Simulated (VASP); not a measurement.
All values below come from PBE GGA, VASP's PBE PAW potentials (set 64) (plane waves; VASP).

VASP ran on this input.

INCAR:
```
# general
SYSTEM   =  Ta
PREC     =  Accurate
ENCUT    =  480
LREAL    =  .False.
LASPH    =  .True.

# electronic loop
EDIFF    =  1E-7
NELM     =  100
ALGO     =  Normal
LMAXMIX  =  6

# smearing
ISMEAR   =  1
SIGMA    =  0.1

# functional
GGA      =  PE

# ions
ISIF     =  2

# output
LWAVE    =  .False.
LCHARG   =  .False.
```

POSCAR:
```
Ta
1
   -1.6597305179     1.6597305179     1.6846264757
    1.6597305179    -1.6597305179     1.6846264757
    1.6597305179     1.6597305179    -1.6846264757
Ta
1
Direct
  0.0000000000   0.0000000000   0.0000000000
```

File KPOINTS:
```
Automatic mesh
0
Gamma
14 14 14
0 0 0
```

POTCAR, in this order: Ta_pv (PBE.64 set). Program: vasp_std.

The run wrote:

OSZICAR:
```
       N       E                     dE             d eps       ncg     rms          rms(c)
DAV:   1     0.427908061395E+02    0.42791E+02   -0.63943E+03  4392   0.110E+03
DAV:   2    -0.116609644843E+02   -0.54452E+02   -0.53599E+02  5675   0.235E+02
DAV:   3    -0.122924751945E+02   -0.63151E+00   -0.60384E+00  5088   0.252E+01
DAV:   4    -0.122962801913E+02   -0.38050E-02   -0.38020E-02  5007   0.170E+00
DAV:   5    -0.122963064477E+02   -0.26256E-04   -0.26256E-04  4965   0.119E-01    0.128E+01
DAV:   6    -0.119239797834E+02    0.37233E+00   -0.43201E-01  4548   0.794E+00    0.618E+00
DAV:   7    -0.118170962643E+02    0.10688E+00   -0.33180E-01  4612   0.657E+00    0.400E-01
DAV:   8    -0.118158310740E+02    0.12652E-02   -0.24400E-03  4870   0.601E-01    0.600E-02
DAV:   9    -0.118158587358E+02   -0.27662E-04   -0.39225E-05  5073   0.807E-02    0.329E-02
DAV:  10    -0.118158529451E+02    0.57907E-05   -0.36823E-06  4669   0.287E-02    0.656E-03
DAV:  11    -0.118158534404E+02   -0.49530E-06   -0.86987E-08  3314   0.458E-03    0.393E-04
DAV:  12    -0.118158533660E+02    0.74358E-07   -0.41165E-09  2289   0.801E-04
   1 F= -.11815853E+02 E0= -.11816036E+02  d E =0.548448E-03
```

File OUTCAR:
```
------------------------ aborting loop because EDIFF is reached ----------------------------------------
  FORCE on cell =-STRESS in cart. coord.  units (eV):
  Direction    XX          YY          ZZ          XY          YZ          ZX
  --------------------------------------------------------------------------------------
  Total       -0.2761749     -0.2761749     -0.4846071      0.0000000      0.0000000      0.0000000
  in kB      -23.8372449    -23.8372449    -41.8274673      0.0000000      0.0000000      0.0000000
  external PRESSURE =     -29.8339857 kB  Pullay stress =       0.0000000 kB
  volume of cell :       18.56
      direct lattice vectors                 reciprocal lattice vectors
    -1.659730518  1.659730518  1.684626476     0.000000000  0.301253724  0.296801699
     1.659730518 -1.659730518  1.684626476     0.301253724  0.000000000  0.296801699
     1.659730518  1.659730518 -1.684626476     0.301253724  0.301253724  0.000000000
 POSITION                                       TOTAL-FORCE (eV/Angst)
 -----------------------------------------------------------------------------------
      0.00000      0.00000      0.00000        -0.000000     -0.000000      0.000000
 -----------------------------------------------------------------------------------
    total drift:                               -0.000000      0.000000      0.000000
  FREE ENERGIE OF THE ION-ELECTRON SYSTEM (eV)
  ---------------------------------------------------
  free  energy   TOTEN  =       -11.8158533660 eV

  energy  without entropy=      -11.8164018138  energy(sigma->0) =      -11.81603618
```
(Selected blocks of OUTCAR.)

The compound is Ta in the bcc structure. This cell was strained or had an atom moved on purpose.
